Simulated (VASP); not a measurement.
H on the threefold-coordinated O site (the other O site is fourfold) in a 96-atom supercell of HfO$_{2}$ (space group P2_1/c). These are HSE06 screened hybrid, VASP's PBE PAW potentials (set 64) (plane waves; VASP) values and carry that method's errors. Numerical set-up: PREC = Normal, LREAL = Auto, EDIFF = 1E-5, 400 eV cut-off, 1×1×1 Γ-centred mesh, Gaussian smearing of 0.050 eV, potentials Hf O H.

The supercell is sampled at Γ alone, which is coarse: total energies, pressure and levels can be off, energies of defects by several tenths of an eV. Unless said otherwise, spin-orbit coupling is left out, though it shifts the bands of the heavy elements here.

The cell is small, and no image-charge or alignment corrections are applied, so charged states are rough. Cells without a magnetic element ran without spin where the electron count is even or the host is a metal, so triplet states are missed. The geometries are those relaxed with PBE.

```json
[
 {"charge q": "+1", "E(defect, q) − E(host) (eV)": "2.047"},
 {"charge q": "0", "E(defect, q) − E(host) (eV)": "9.593"}
]
```

In the host supercell the valence-band maximum lies at 2.192 eV and the gap is 5.50 eV.

**Question.** With the elements' solids or diatomic molecules as reservoirs (μ(O) = -7.001 eV, μ(H) = -3.914 eV), what is the formation energy of the neutral defect?

**Answer.** E_f = 9.593 − (-3.914) + (-7.001) = 6.51 eV.

**Question.** Which of these charge states are stable as the Fermi level moves from the valence to the conduction band, and where are the transition levels above the valence-band maximum?

**Answer.** With E_f(q) = E(q) − E(host) + q(E_VBM + E_F) + const, the lowest state runs +1 → 0, with ε(+1/0) = 5.35 eV. This lies close below the conduction band, and the neutral cell's unpaired electron is spread over all the Hf atoms: the defect acts as a shallow donor, and the level's exact depth is not resolved in this cell. Negative states are not part of this set.

Runs of the series that failed, ran out of time, didn't relax or are held back are left out.

The cell's shape comes from a PBE relaxation. The neutral cell ran spin-polarised with one unpaired electron, the +1 cell and the host without spin.
